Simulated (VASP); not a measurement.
```
Os
1.0
    1.37066    -2.37405     0.00000
    1.37066     2.37405     0.00000
    0.00000     0.00000     4.31688
Os
2
Cartesian
  1.37066   0.79135   1.07922
  1.37066  -0.79135   3.23766
```

Level of theory: r2SCAN meta-GGA, VASP's PBE PAW potentials (set 64) (plane waves; VASP). Settings: 480 eV cut-off, 18×18×10 Γ-centred mesh, first-order Methfessel-Paxton smearing of 0.10 eV, potentials Os.

Unless said otherwise, spin-orbit coupling is left out, though it shifts the bands of the heavy elements here.

Each row applies one change to this cell, which was relaxed at other settings and keeps the small stress of the first row; at a fixed cut-off the stress holds a Pulay part, so it need not integrate to ΔE exactly. Stress is in GPa, positive when the cell is compressed.

| change | ΔE (meV/atom) | σxx | σyy | σzz | largest shear component, with its sign (GPa) | largest force (eV/Å) |
|---|---|---|---|---|---|---|
| none | 0.0 | -0.66 | -0.66 | 1.38 | 0.00 | 0.000 |
| biaxial strain of +0.5 % in the xy plane | 2.8 | -5.54 | -5.54 | -1.22 | 0.00 | 0.000 |
| biaxial strain of -0.5 % in the xy plane | 1.7 | 4.58 | 4.58 | 4.01 | 0.00 | 0.000 |
| biaxial strain of +1.0 % in the xy plane | 9.7 | -10.07 | -10.07 | -3.81 | 0.00 | 0.000 |
| biaxial strain of -1.0 % in the xy plane | 8.2 | 10.20 | 10.20 | 6.69 | 0.00 | 0.000 |
| biaxial strain of +1.5 % in the xy plane | (withheld) | (withheld) | (withheld) | (withheld) | (withheld) | (withheld) |
| biaxial strain of -1.5 % in the xy plane | (withheld) | (withheld) | (withheld) | (withheld) | (withheld) | (withheld) |
| biaxial strain of +2.0 % in the xy plane | 34.9 | -18.23 | -18.23 | -8.76 | 0.00 | 0.000 |
| biaxial strain of -2.0 % in the xy plane | 36.3 | 22.52 | 22.52 | 12.42 | 0.00 | 0.000 |
| biaxial strain of +2.5 % in the xy plane | 52.8 | -21.97 | -21.97 | -11.01 | 0.00 | 0.000 |
| biaxial strain of -2.5 % in the xy plane | 58.5 | 29.28 | 29.28 | 15.44 | 0.00 | 0.000 |
| biaxial strain of +3.0 % in the xy plane | 74.1 | -25.51 | -25.51 | -13.10 | 0.00 | 0.000 |
| biaxial strain of -3.0 % in the xy plane | 86.5 | 36.50 | 36.50 | 18.50 | 0.00 | 0.000 |

What belongs in the gaps?

- biaxial strain of +1.5 % in the xy plane, ΔE (meV/atom): 20.5
- biaxial strain of +1.5 % in the xy plane, σxx: -14.28
- biaxial strain of +1.5 % in the xy plane, σyy: -14.28
- biaxial strain of +1.5 % in the xy plane, σzz: -6.35
- biaxial strain of +1.5 % in the xy plane, largest shear component, with its sign (GPa): 0.00
- biaxial strain of +1.5 % in the xy plane, largest force (eV/Å): 0.000
- biaxial strain of -1.5 % in the xy plane, ΔE (meV/atom): 19.6
- biaxial strain of -1.5 % in the xy plane, σxx: 16.17
- biaxial strain of -1.5 % in the xy plane, σyy: 16.17
- biaxial strain of -1.5 % in the xy plane, σzz: 9.49
- biaxial strain of -1.5 % in the xy plane, largest shear component, with its sign (GPa): 0.00
- biaxial strain of -1.5 % in the xy plane, largest force (eV/Å): 0.000

Failed runs are left out, and for metals the shear rows, which the mesh's noise covers.

The compound is Os in the hcp structure.
